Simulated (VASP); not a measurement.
All values below come from PBEsol GGA, VASP's PBE PAW potentials (set 64) (plane waves; VASP).

Gaps are without spin-orbit coupling.

| Quantity | Value |
|---|---|
| volume per atom | 40.10 Å^3/atom |
| band gap (over mesh and band path) | 4.22 eV |
| smallest direct gap (over mesh and band path) | 4.22 eV |

Q: Which relaxed crystal gives these values?
A. RbBr, Fm-3m (225)
B. GeS2, P4_2/nmc (137)
C. SiO2, P4_12_12 (92)
D. Rb2PdSe2, Immm (71)

A: A, RbBr, Fm-3m (225)
